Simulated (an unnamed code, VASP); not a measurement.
# Cross-check of W (zigzag W chain) between VASP and the unnamed code, part 2 of 2

One calculation is typed for both programs; each brings its own data sets. How far apart do they land? The structure shown is the end of the unnamed-code relaxation below.

VASP 6.6.1 and the unnamed code.

So far: Starting point; the unnamed code: relaxation, PBE; VASP: single point, PBE.

In doubt: warnings of the run leave room for a lower electronic state (steps 2, 8), so energies may not be the lowest and differences between runs may mislead.

**4. Side by side**

Known differences besides the potentials themselves: the data sets hold 28 valence electrons in the unnamed code (on its default PAW (the set named soft_2) files) and 12 in VASP; the cutoff is 420 eV in the unnamed code and 600 eV in VASP; the unnamed code's pressure holds a Pulay correction, VASP's none. Total energies have different zeros and are not compared.

Both answers:

```tsv
quantity	unnamed code	VASP	difference
pressure (GPa)	-0.02	-1.07	+1.05
```

Forces (eV/Å; atoms numbered as in POSCAR):

```tsv
atom	unnamed code x, y, z	VASP x, y, z
W1	0.000, 0.000, 0.000	1.296, 0.000, 0.000
W2	0.000, 0.000, 0.000	-1.296, 0.000, 0.000
```

The forces differ by 748 meV/Å r.m.s., where the r.m.s. force is 0.000 eV/Å in the unnamed code and 0.748 eV/Å in VASP: the atoms lie near their places of rest in the unnamed code, so a percentage would say little (all taken over all components).

**5. The unnamed code: relaxation, PBEsol**

This run makes the geometry at which the two programs are then compared. The cell compared in this pair holds 198.68 Å³, against 201.09 Å³ for the pair before.

The structure compared here is the end of the unnamed-code relaxation.

The input, input.yaml:

```yaml
crystal:
  lattice:
    - [9.0, 0.0, 0.0]
    - [0.0, 7.5, 0.0]
    - [0.0, 0.0, 5.4354253816]
  atoms:
    - { symbol: W, position: [0.419720363, 0.5, 0.0], spin: 2.0 }
    - { symbol: W, position: [0.580279637, 0.5, 0.5], spin: -2.0 }
magnetization:
  spin_polarized: true
kpoints:
  mp_grid: { grid: [1, 1, 15] }
scf:
  occupations: { method: fermi_dirac, width: 0.05 }
hamiltonian:
  xc: pbesol
relax:
  cell: { fix: [a, b, alpha, beta, gamma] }
  max_steps: 60
```

The run is started by

```bash
dft run input.yaml --threads 4 --pin off --max-ram 8192MiB --backend cpu --events-out ev --progress --plain --runs-dir out
```

Numbers of over 12 decimals in the logs are rounded to 6 here.

What it wrote:

```text
[...]
Crystal: 2 atoms, lattice volume = 366.891 Å³
Basis set: ecut = 420 eV, 7205 PW (Γ), exchange–correlation on 128×108×80 points (8 copies of the dense FFT grid, shifted against one another)
Bands: 20, of which v1, the nominal top of the filled ones, is band 14 counted from 1 (13 counted from 0)
Symmetry: 4 space group operations
[...]
-0.000000      -0.000000      -0.020066
  P = ⅓ Tr σ = -0.0260 GPa (-0.260 kbar)
--- Relaxed structure (14 steps of the walk, 14 accepted, 1 SCFs on fresh bases) ---
[...]
cell:  # Å, volume = 198.6845 Å³
    - [9.0, 0.0, 0.0]
    - [0.0, 7.5, 0.0]
    - [0.0, 0.0, 2.943474]
  atoms:
    - { symbol: W, position: [0.403368, 0.500000, 0.0] }
    - { symbol: W, position: [0.596632, 0.500000, 0.500000] }
[key lines of the parts left out:]
SCF converged after 8 iterations
Magnetization: -0.0000 μB (14.0000 up, 14.0000 down)
Free energy (F): -20504.859161 eV
Fermi energy:    0.385846 eV
```

The job ended after 59 s (4 threads of Arm Neoverse V1, shared host).

**6. VASP: single point, PBEsol**

The same cell, functional, mesh and smearing now go to VASP, with its own data sets.

The input, INCAR:

```
SYSTEM = W
PREC = Accurate
ENCUT = 600
EDIFF = 1E-06
NELM = 200
ISMEAR = -1
SIGMA = 0.05
LREAL = .FALSE.
ALGO = Normal
GGA = PS
NBANDS = 13
ISPIN = 2
MAGMOM = -0 0
LASPH = .TRUE.
LMAXMIX = 4
LORBIT = 11
LWAVE = .FALSE.
LCHARG = .FALSE.
ISIF = 2
GGA_COMPAT = .FALSE.
KPAR = 2
```

The input, POSCAR:

```
W
1.0
    9.0000000000      0.0000000000      0.0000000000
    0.0000000000      7.5000000000      0.0000000000
    0.0000000000      0.0000000000      2.9434736880
W
2
Direct
    0.4033681042      0.5000000000      0.0000000000
    0.5966318958      0.5000000000      0.5000000000
```

The input, KPOINTS:

```
Automatic mesh
0
Gamma
1 1 15
0 0 0
```

Potentials, in the order of the species: W (PBE family, release 64).

The run is started by

```bash
mpirun -np 2 vasp_std
```

What it wrote:

```text
[banner, memory and clock lines left out]
running    2 mpi-ranks, on    1 nodes
[...]
|                                                                             |
|               ----> ADVICE to this user running VASP <----                  |
|                                                                             |
|     You enforced a specific xc type in the INCAR file but a different       |
|     [... a line on the potential file left out ...]
|     I HOPE YOU KNOW WHAT YOU ARE DOING!                                     |
|                                                                             |

 LDA part: xc-table for (Slater+PW92), standard interpolation
 POSCAR, INCAR and KPOINTS ok, starting setup
[...]
entering main loop
       N       E                     dE             d eps       ncg     rms          rms(c)
DAV:   1     0.512709004590E+02    0.51271E+02   -0.38863E+03   416   0.714E+02
DAV:   2    -0.133298286026E+02   -0.64601E+02   -0.56955E+02   708   0.114E+02
DAV:   3    -0.218630645789E+02   -0.85332E+01   -0.82420E+01   541   0.482E+01
DAV:   4    -0.220746966401E+02   -0.21163E+00   -0.20913E+00   627   0.808E+00
[...]
DAV:  15    -0.196716046532E+02   -0.16319E-04   -0.90972E-06   486   0.198E-02    0.442E-03
DAV:  16    -0.196716064140E+02   -0.17608E-05   -0.20300E-06   526   0.882E-03    0.205E-03
DAV:  17    -0.196716067684E+02   -0.35438E-06   -0.20488E-07   461   0.253E-03
   1 F= -.19671607E+02 E0= -.19662103E+02  d E =-.190082E-01  mag=     0.0000
```

Hardware: 2 MPI ranks of AMD EPYC 7R13 (Zen 3), shared host.

OUTCAR, selected parts (step 6):

```text
  Total       -2.0609845     -0.3749610     -1.7257687      0.0000000      0.0000000      0.0000000
  in kB      -16.6196309     -3.0236589    -13.9164750      0.0000000      0.0000000      0.0000000
  external PRESSURE =     -11.1865883 kB  Pullay stress =       0.0000000 kB

 POSITION                                       TOTAL-FORCE (eV/Angst)
 -----------------------------------------------------------------------------------
      3.63031      3.75000      0.00000         1.356097      0.000000      0.000000
      5.36969      3.75000      1.47174        -1.356097      0.000000      0.000000
 -----------------------------------------------------------------------------------
    total drift:                                0.000000      0.000000      0.000000

  FREE ENERGIE OF THE ION-ELECTRON SYSTEM (eV)
  ---------------------------------------------------
  free  energy   TOTEN  =       -19.6716067684 eV

  energy  without entropy=      -19.6525985577  energy(sigma->0) =      -19.66210266

 magnetization (x)
# of ion       s       p       d       tot
------------------------------------------
    1        0.000   0.000  -0.000  -0.000
    2        0.000   0.000  -0.000  -0.000
--------------------------------------------------
tot          0.000   0.000  -0.000  -0.000

[... 1 part as in an earlier step ...]

[... 2 further parts left out ...]
[key lines of the parts left out:]
E-fermi :  -1.9809
```

**7. Comparison**

What differs besides the data sets and the points named for the pairs above, as far as they apply: the data sets hold 28 valence electrons in the unnamed code (on its default PAW (the set named soft_2) files) and 12 in VASP; the unnamed code makes its cores anew for this functional, VASP keeps those of its PBE data sets. Total energies have different zeros and are not compared.

The two programs side by side:

```tsv
quantity	unnamed code	VASP	difference
pressure (GPa)	-0.03	-1.12	+1.09
```

Forces (eV/Å; atoms numbered as in POSCAR):

```tsv
atom	unnamed code x, y, z	VASP x, y, z
W1	-0.003, 0.000, 0.000	1.356, 0.000, 0.000
W2	0.003, 0.000, 0.000	-1.356, 0.000, 0.000
```

The forces differ by 785 meV/Å r.m.s., where the r.m.s. force is 0.002 eV/Å in the unnamed code and 0.783 eV/Å in VASP: the atoms lie near their places of rest in the unnamed code, so a percentage would say little (all taken over all components).

**8. The unnamed code: relaxation, RPBE**

This run makes the geometry at which the two programs are then compared. The cell compared in this pair holds 202.58 Å³, against 198.68 Å³ for the pair before.

The structure compared here is the end of the unnamed-code relaxation.

Changes to input.yaml since step 5:

```diff
@@ -15,3 +15,3 @@
 hamiltonian:
-  xc: pbesol
+  xc: rpbe
 relax:
```

The run is started by

```bash
dft run input.yaml --threads 4 --pin off --max-ram 8192MiB --backend cpu --events-out ev --progress --plain --runs-dir out
```

What it wrote:

```text
[...]
Crystal: 2 atoms, lattice volume = 366.891 Å³
Basis set: ecut = 420 eV, 7205 PW (Γ), exchange–correlation on 128×108×80 points (8 copies of the dense FFT grid, shifted against one another)
Bands: 20, of which v1, the nominal top of the filled ones, is band 14 counted from 1 (13 counted from 0)
Symmetry: 4 space group operations
[...]
0.000000      -0.303612       0.000000
        0.000000       0.000000      -0.015749
  P = ⅓ Tr σ = -0.0206 GPa (-0.206 kbar)
--- Relaxed structure (14 steps of the walk, 14 accepted, 1 SCFs on fresh bases) ---
[...]
cell:  # Å, volume = 202.5814 Å³
    - [9.0, 0.0, 0.0]
    - [0.0, 7.5, 0.0]
    - [0.0, 0.0, 3.001206]
  atoms:
    - { symbol: W, position: [0.402709, 0.5, 0.0] }
    - { symbol: W, position: [0.597291, 0.5, 0.5] }
[key lines of the parts left out:]
SCF converged after 7 iterations
Magnetization: 0.0000 μB (14.0000 up, 14.0000 down)
Free energy (F): -20787.952254 eV
Fermi energy:    0.472963 eV
```

Wall time 81 s (4 threads of Arm Neoverse V1, shared host).

**9. VASP: single point, RPBE**

The same cell, functional, mesh and smearing now go to VASP, with its own data sets.

Changes to INCAR since step 6:

```diff
@@ -9,3 +9,3 @@
 ALGO = Normal
-GGA = PS
+GGA = RP
 NBANDS = 13
```

The input, POSCAR:

```
W
1.0
    9.0000000000      0.0000000000      0.0000000000
    0.0000000000      7.5000000000      0.0000000000
    0.0000000000      0.0000000000      3.0012060474
W
2
Direct
    0.4027090567      0.5000000000      0.0000000000
    0.5972909433      0.5000000000      0.5000000000
```

KPOINTS is that of step 6.

The run is started by

```bash
mpirun -np 2 vasp_std
```

What it wrote:

```text
[banner, memory and clock lines left out]
running    2 mpi-ranks, on    1 nodes
[...]
[... a notice as in an earlier step ...]

 LDA part: xc-table for (Slater+PW92), standard interpolation
 POSCAR, INCAR and KPOINTS ok, starting setup
[...]
entering main loop
       N       E                     dE             d eps       ncg     rms          rms(c)
DAV:   1     0.504203477202E+02    0.50420E+02   -0.38235E+03   416   0.713E+02
DAV:   2    -0.120757789266E+02   -0.62496E+02   -0.56717E+02   754   0.107E+02
DAV:   3    -0.199662781354E+02   -0.78905E+01   -0.77031E+01   541   0.459E+01
DAV:   4    -0.201374399173E+02   -0.17116E+00   -0.16944E+00   632   0.733E+00
[...]
DAV:  18    -0.179332542167E+02   -0.62406E-05   -0.37598E-05   436   0.610E-02    0.468E-04
DAV:  19    -0.179332465351E+02    0.76816E-05   -0.25778E-05   446   0.506E-02    0.317E-04
DAV:  20    -0.179332457963E+02    0.73886E-06   -0.16545E-06   506   0.126E-02
   1 F= -.17933246E+02 E0= -.17922888E+02  d E =-.207149E-01  mag=    -0.0000
```

Parts of OUTCAR (step 9):

```text
  Total       -1.8623711     -0.3859737     -1.6583183      0.0000000      0.0000000      0.0000000
  in kB      -14.7291346     -3.0525919    -13.1153196      0.0000000      0.0000000      0.0000000
  external PRESSURE =     -10.2990154 kB  Pullay stress =       0.0000000 kB

 POSITION                                       TOTAL-FORCE (eV/Angst)
 -----------------------------------------------------------------------------------
      3.62438      3.75000      0.00000         1.245489      0.000000      0.000000
      5.37562      3.75000      1.50060        -1.245489      0.000000      0.000000
 -----------------------------------------------------------------------------------
    total drift:                                0.000000      0.000000      0.000000

  FREE ENERGIE OF THE ION-ELECTRON SYSTEM (eV)
  ---------------------------------------------------
  free  energy   TOTEN  =       -17.9332457963 eV

  energy  without entropy=      -17.9125309282  energy(sigma->0) =      -17.92288836

 magnetization (x)
# of ion       s       p       d       tot
------------------------------------------
    1        0.000  -0.000  -0.000  -0.000
    2        0.000  -0.000  -0.000  -0.000
--------------------------------------------------
tot          0.000  -0.000  -0.000  -0.000

[... 1 part as in an earlier step ...]

[... 2 further parts left out ...]
[key lines of the parts left out:]
E-fermi :  -1.8533
```

**10. Side by side**

What differs besides the data sets and the points named for the pairs above, as far as they apply: the data sets hold 28 valence electrons in the unnamed code (on its default PAW (the set named soft_2) files) and 12 in VASP. Total energies have different zeros and are not compared.

The two programs side by side:

```tsv
quantity	unnamed code	VASP	difference
pressure (GPa)	-0.02	-1.03	+1.01
```

Forces (eV/Å; atoms numbered as in POSCAR):

```tsv
atom	unnamed code x, y, z	VASP x, y, z
W1	-0.003, 0.000, 0.000	1.245, 0.000, 0.000
W2	0.003, 0.000, 0.000	-1.245, 0.000, 0.000
```

The forces differ by 721 meV/Å r.m.s., where the r.m.s. force is 0.002 eV/Å in the unnamed code and 0.719 eV/Å in VASP: the atoms lie near their places of rest in the unnamed code, so a percentage would say little (all taken over all components).

**11. Results**

- r.m.s. force difference (single point, PBE): 100 % of the r.m.s. force
- difference in pressure (single point, PBE): 1.0 GPa
- r.m.s. force difference (single point, PBEsol): 100 % of the r.m.s. force
- difference in pressure (single point, PBEsol): 1.1 GPa
- r.m.s. force difference (single point, RPBE): 100 % of the r.m.s. force
- difference in pressure (single point, RPBE): 1.0 GPa

In words: The r.m.s. force difference is 100 % of the r.m.s. force (single point, PBEsol), beyond the 3 % picked in this series as the mark of a large difference. The data sets hold unlike numbers of valence electrons (28 in the unnamed code and 12 in VASP), so part of the differences may come from the potentials. By the marks of this series, far apart in the single point, PBE pair: the r.m.s. force difference, 100 % of the r.m.s. force and the difference in pressure, 1.0 GPa. What causes the difference of the single point, PBE pair stays open here. By the marks of this series, far apart in the single point, PBEsol pair: the r.m.s. force difference, 100 % of the r.m.s. force and the difference in pressure, 1.1 GPa. What causes the difference of the single point, PBEsol pair stays open here. By the marks of this series, far apart in the single point, RPBE pair: the r.m.s. force difference, 100 % of the r.m.s. force and the difference in pressure, 1.0 GPa. 5 further pairs of this series are not shown here. Such differences can come from data sets, numerical settings and the points named under the comparisons, not from the functional's error against experiment.

[Lines on the potential files, build, host, timing and source positions are cut from VASP's logs without a mark.]

[Logs are printed without paths, hosts, clocks, repeated set-up lines and the standing remarks that a program may print on its own settings, such as how far it seeks lower states.]

[Hosts, paths, dates, database ids (printed as entryN), source tags and the programs' standing remarks are cut or masked in the printed files.]

[VASP runs that did not converge can be left out without a line of their own.]
